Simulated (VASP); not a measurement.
Consider the following.

```xyz
3
Lattice="0.0000 2.9284 2.9284 2.9284 0.0000 2.9284 2.9284 2.9284 0.0000" Properties=species:S:1:pos:R:3 pbc="T T T"
Li     1.4642     1.4642     1.4642
Li     4.3926     4.3926     4.3926
Se     0.0000     0.0000     0.0000
```

Method: LDA (Ceperley-Alder, Perdew-Zunger), VASP's LDA PAW potentials (set 64) (plane waves; VASP 6.6.1). Run with 520 eV cut-off, 7×7×7 Γ-centred mesh, Gaussian smearing of 0.010 eV, potentials Li_sv Se.

Q: Give the electronic dielectric tensor ε∞ (DFPT, local fields included).

A: 
```
4.46  0.00  0.00
0.00  4.46  0.00
0.00  0.00  4.46
```

Q: Give the Born effective charges.

A: 
```json
[
 {"atom": "Li1", "Z*xx": "0.92", "Z*yy": "0.92", "Z*zz": "0.92", "mean": "0.92"},
 {"atom": "Li2", "Z*xx": "0.92", "Z*yy": "0.92", "Z*zz": "0.92", "mean": "0.92"},
 {"atom": "Se3", "Z*xx": "-1.84", "Z*yy": "-1.84", "Z*zz": "-1.84", "mean": "-1.84"}
]
```

Q: And the static tensor with the ions free?

A: 
```
7.58  0.00  0.00
0.00  7.58  0.00
0.00  0.00  7.58
```

Q: Which frequencies do the optical Γ-point modes have (no LO-TO splitting)?

A: 299 (×3), 370 (×3) cm⁻¹.

The compound is Li2Se in the antifluorite structure. It was relaxed first, which changed the volume by -7 %.
